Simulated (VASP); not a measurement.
Computed with PBE GGA, VASP's PBE PAW potentials (set 64) (plane waves; VASP).

VASP input:

File POSCAR:
```
Zn36HO35
1
    9.8517776685     0.0000000000     0.0000000000
   -4.9258888341     8.5318886664     0.0000000000
    0.0000000000     0.0000000000    10.5949139258
Zn O H
36 35 1
Direct
  0.2196704020   0.1099050460   0.2489210139
  0.1110138713   0.2221986069   0.9990450814
  0.2218347482   0.1108706259   0.7510373444
  0.1093690227   0.2215421076   0.5019777797
  0.2197518927   0.4430335540   0.2491667124
  0.1114505570   0.5560733856   0.9996034559
  0.2220106847   0.4444246414   0.7508383066
  0.1113813954   0.5556530935   0.5004903871
  0.2222136121   0.7777110063   0.2500074822
  0.1112613081   0.8885290955   0.9995197440
  0.2221969845   0.7778039321   0.7502477404
  0.1108768781   0.8887250472   0.5004271959
  0.5567817742   0.1098731024   0.2489918696
  0.4437542784   0.2208525170   0.0016812897
  0.5556521114   0.1108276881   0.7511208496
  0.4399268415   0.2132568682   0.5024106028
  0.5554643293   0.4444775374   0.2408417486
  0.4438042239   0.5560806266   0.0015149560
  0.5554950391   0.4444689267   0.7546195827
  0.4418334815   0.5582225480   0.5015445463
  0.5567612247   0.7800803982   0.2491088524
  0.4438992746   0.8884555072   0.9993739932
  0.5555821221   0.7779436411   0.7508720987
  0.4442595722   0.8883178656   0.5004673582
  0.8888693402   0.1110382830   0.2490754504
  0.7778373643   0.2221681116   0.9993227958
  0.8888757254   0.1111303182   0.7509649442
  0.7785982538   0.2213990251   0.5021268745
  0.8899627071   0.4431261350   0.2491558431
  0.7790014107   0.5560757629   0.0016037518
  0.8891014677   0.4444156836   0.7509587332
  0.7848447725   0.5591240428   0.5020049925
  0.8898911472   0.7799944330   0.2491062186
  0.7778035078   0.8889241236   0.9992644875
  0.8890215829   0.7779806626   0.7508897323
  0.7784846249   0.8906405081   0.5019701132
  0.2238220898   0.1131337109   0.4391816772
  0.1110809068   0.2221627074   0.1887395027
  0.2231718054   0.1113175924   0.9397704083
  0.1114125918   0.2223837155   0.6900069686
  0.2244024808   0.4443175727   0.4394329522
  0.1111472583   0.5556621785   0.1894670987
  0.2232025112   0.4451362199   0.9396287257
  0.1109363832   0.5553156763   0.6888754475
  0.2221123013   0.7778379232   0.4393347561
  0.1111167005   0.8887084690   0.1893540287
  0.2221608261   0.7777539961   0.9387884018
  0.1109096305   0.8890280461   0.6888009082
  0.5558669486   0.1129683279   0.4392728907
  0.4449154607   0.2232677877   0.1937926480
  0.5549116668   0.1113546711   0.9398547349
  0.4456172711   0.2245718197   0.6875676744
  0.4447813752   0.5550024610   0.1935343852
  0.5555556678   0.4442495991   0.9430077871
  0.4456425611   0.5543174154   0.6873210739
  0.5557262861   0.7756155879   0.4393411706
  0.4441820443   0.8887204490   0.1892589372
  0.5549042067   0.7766878327   0.9396583472
  0.4447181181   0.8890411664   0.6888688092
  0.8888598672   0.1111522585   0.4387178852
  0.7776820606   0.2221652739   0.1889740277
  0.8888079301   0.1110618772   0.9394747377
  0.7775465096   0.2224368715   0.6901165688
  0.8867415287   0.4441154996   0.4394344168
  0.7765712079   0.5548665928   0.1936442847
  0.8886379714   0.4450841969   0.9397743746
  0.7752945457   0.5542683367   0.6873722425
  0.8865653477   0.7759108133   0.4393188608
  0.7777069482   0.8887667850   0.1889409141
  0.8884850417   0.7766558312   0.9396958883
  0.7775933756   0.8885546202   0.6900118918
  0.5554420392   0.4463016592   0.4435056442
```

File KPOINTS:
```
Automatic mesh
0
Gamma
1 1 1
0 0 0
```

INCAR:
```
LREAL=Auto   # projection in real space or not
LWAVE=.True.
LHYPERFINE=.True.
LASPH=.True.
NELMIN=4
LMAXMIX=4   # l cut-off of mixed one-centre charges
LCHARG=.False.
GGA=PE   # PBE
ISMEAR=0   # Gaussian
SIGMA=0.05
ALGO=Fast   # Davidson, then RMM-DIIS
ENCUT=400   # plane-wave cut-off (eV)
NELM=100   # most electronic steps
ISYM=0
ISPIN=2
NUPDOWN=1
LORBIT=11   # lm-projected
SYSTEM=Zn36HO35
PREC=Normal
EDIFF=1E-6   # SCF stop (eV)
```

POTCAR, in this order: Zn O H (PBE.64 set). Program: vasp_gam. Read from the step before: WAVECAR. The INCAR's line for the spin-polarised start is left out here.

What VASP printed:

File OSZICAR:
```
       N       E                     dE             d eps       ncg     rms          rms(c)
DAV:   1    -0.315579671049E+03   -0.31558E+03   -0.11600E-05  1638   0.617E-02    0.407E-03
RMM:   2    -0.315579670725E+03    0.32433E-06   -0.87044E-06  1653   0.645E-03    0.275E-03
RMM:   3    -0.315579670277E+03    0.44816E-06   -0.14306E-06  1142   0.294E-03    0.140E-03
RMM:   4    -0.315579670048E+03    0.22861E-06   -0.67556E-07  1100   0.167E-03
   1 F= -.31557967E+03 E0= -.31557967E+03  d E =-.169160E-12  mag=     1.0000
```

File OUTCAR:
```
------------------------ aborting loop because EDIFF is reached ----------------------------------------
  FORCE on cell =-STRESS in cart. coord.  units (eV):
  Direction    XX          YY          ZZ          XY          YZ          ZX
  --------------------------------------------------------------------------------------
  Total      -17.2127437    -17.3845057    -20.7418857     -0.1834670     -0.0291823      0.0132994
  in kB      -30.9673092    -31.2763247    -37.3165602     -0.3300740     -0.0525017      0.0239268
  external PRESSURE =     -33.1867314 kB  Pullay stress =       0.0000000 kB
  volume of cell :      890.55
      direct lattice vectors                 reciprocal lattice vectors
     9.851777669  0.000000000  0.000000000     0.101504524  0.058603671  0.000000000
    -4.925888834  8.531888666  0.000000000     0.000000000  0.117207343  0.000000000
     0.000000000  0.000000000 10.594913926     0.000000000  0.000000000  0.094384910
 POSITION                                       TOTAL-FORCE (eV/Angst)
 -----------------------------------------------------------------------------------
      1.62276      0.93770      2.63730         0.006127      0.004247      0.008166
     -0.00084      1.89577     10.58480        -0.001263     -0.000919      0.007467
      1.63933      0.94594      7.95718         0.000929      0.000328     -0.006566
     -0.01381      1.89017      5.31841         0.005410      0.001641     -0.007140
     -0.01739      3.77991      2.63990         0.007188      0.001130      0.009347
     -1.64117      4.74436     10.59071        -0.003568     -0.006783      0.000634
     -0.00199      3.79178      7.95507        -0.002998      0.000928     -0.001349
     -1.63978      4.74077      5.30265        -0.005519     -0.001981     -0.008983
     -1.64172      6.63534      2.64881        -0.001177      0.001512     -0.004393
     -3.28067      7.58083     10.58983        -0.005785      0.000187      0.001910
     -1.64234      6.63614      7.94881         0.001314     -0.002152     -0.013226
     -3.28543      7.58250      5.30198         0.003096     -0.000875     -0.008040
      4.94407      0.93743      2.63805        -0.004346      0.005554      0.008742
      3.28387      1.88429      0.01781         0.002343      0.004301     -0.003650
      4.92824      0.94557      7.95806        -0.000421      0.002977     -0.007506
      3.28358      1.81948      5.32300         0.002423      0.017177     -0.009044
      3.28286      3.79223      2.55170        -0.004096     -0.000342     -0.021659
      1.63307      4.74442      0.01605         0.001778     -0.001660      0.002558
      3.28321      3.79216      7.99513         0.000237      0.001167      0.004351
      1.60310      4.76269      5.31382         0.008409     -0.004832     -0.002098
      1.64250      6.65556      2.63929        -0.001005     -0.005350      0.009060
     -0.00324      7.58020     10.58828         0.002396      0.005783      0.005781
      1.64141      6.63733      7.95543         0.001406      0.000996     -0.000726
      0.00099      7.57903      5.30241         0.000051      0.003832     -0.007247
      8.20998      0.94737      2.63893        -0.000348      0.000234      0.001640
      6.56871      1.89551     10.58774        -0.002401      0.003796      0.003387
      8.20959      0.94815      7.95641        -0.001891     -0.003449     -0.007097
      6.57999      1.88895      5.31999        -0.001644     -0.000402     -0.011449
      6.58492      3.78070      2.63978        -0.006880     -0.003278      0.009825
      4.93538      4.74438      0.01699        -0.000687     -0.000639     -0.002404
      6.57009      3.79171      7.95634         0.001547     -0.001652      0.002563
      4.97793      4.77038      5.31870        -0.008137     -0.003868     -0.008596
      4.92484      6.65483      2.63926        -0.002182     -0.002298      0.008104
      3.28401      7.58420     10.58712        -0.002127     -0.003952      0.002850
      4.92620      6.63764      7.95561        -0.002595      0.003680      0.003845
      3.28226      7.59885      5.31833        -0.000874     -0.006069     -0.006320
      1.64776      0.96524      4.65309        -0.000454      0.008826      0.005160
     -0.00000      1.89547      1.99968        -0.004042      0.006222      0.006283
      1.65030      0.94975      9.95679         0.001025      0.004842     -0.002681
      0.00217      1.89735      7.31056         0.007334      0.004412      0.000014
      0.02210      3.79087      4.65575         0.005847     -0.001926     -0.000788
     -1.64213      4.74085      2.00739        -0.001081     -0.002566     -0.002679
      0.00625      3.79785      9.95529         0.006850      0.000908     -0.002284
     -1.64250      4.73789      7.29858         0.001644     -0.005993      0.001684
     -1.64334      6.63643      4.65471         0.005168     -0.004389      0.003010
     -3.28298      7.58236      2.00619        -0.002426     -0.003801      0.000864
     -1.64245      6.63571      9.94638         0.003549     -0.002687      0.010546
     -3.28660      7.58509      7.29779        -0.002903      0.004411      0.005709
      4.91981      0.96383      4.65406        -0.002788      0.006006      0.005066
      3.28342      1.90490      2.05322         0.002078     -0.001020     -0.011039
      4.91835      0.95007      9.95768        -0.005220     -0.001545     -0.002789
      3.28391      1.91602      7.28472         0.001763      0.001792      0.004687
      1.64801      4.73522      2.05048         0.005093     -0.000182     -0.008037
      3.28489      3.79029      9.99109        -0.006877      0.003936     -0.003625
      1.65987      4.72937      7.28211         0.000852     -0.001428     -0.002153
      1.65430      6.61747      4.65478         0.001126     -0.006370      0.002006
     -0.00176      7.58246      2.00518         0.003673     -0.001398      0.003397
      1.64091      6.62661      9.95560        -0.001519     -0.005019     -0.002799
      0.00195      7.58520      7.29851         0.002528      0.001890      0.003481
      8.20933      0.94834      4.64818         0.000962      0.000743      0.003014
      6.56719      1.89549      2.00216         0.003173      0.005120      0.002860
      8.20926      0.94757      9.95365         0.004871     -0.002859      0.002694
      6.56452      1.89781      7.31173        -0.003367      0.000214     -0.002119
      6.54832      3.78914      4.65577        -0.010308      0.002497      0.000301
      4.91740      4.73406      2.05164         0.005528      0.003982     -0.005523
      6.56223      3.79741      9.95683        -0.000994      0.001394     -0.003160
      4.90777      4.72896      7.28265        -0.005272     -0.004052      0.011285
      4.91219      6.61998      4.65455        -0.000577     -0.011021      0.001835
      3.28383      7.58286      2.00181        -0.001310     -0.000366      0.000944
      4.92744      6.62634      9.95600        -0.001069     -0.000306     -0.003431
      3.28376      7.58105      7.31062        -0.001518     -0.005988     -0.001817
      3.27366      3.80780      4.69890         0.003948     -0.003252      0.027349
 -----------------------------------------------------------------------------------
    total drift:                               -0.003498      0.022343     -0.042957
  FREE ENERGIE OF THE ION-ELECTRON SYSTEM (eV)
  ---------------------------------------------------
  free  energy   TOTEN  =      -315.5796700484 eV

  energy  without entropy=     -315.5796700484  energy(sigma->0) =     -315.57967005

 total charge

# of ion       s       p       d       tot
------------------------------------------
    1        0.448   0.456   9.893  10.797
    2        0.448   0.454   9.891  10.793
    3        0.447   0.450   9.889  10.786
    4        0.447   0.453   9.891  10.792
    5        0.448   0.456   9.892  10.796
    6        0.448   0.454   9.891  10.792
    7        0.447   0.450   9.889  10.786
    8        0.448   0.447   9.885  10.780
    9        0.448   0.456   9.892  10.796
   10        0.448   0.454   9.891  10.793
   11        0.448   0.453   9.891  10.792
   12        0.448   0.447   9.885  10.781
...
```
(Selected blocks of OUTCAR.)

At this cut-off the stress carries a Pulay error, which pulls relaxed volumes low.  The supercell is sampled at Γ alone, which is coarse: total energies, pressure and levels can be off, energies of defects by several tenths of an eV. The run has a spin-polarised start.

The cell is a supercell of wurtzite ZnO with a neutral defect: one O atom is replaced by H.
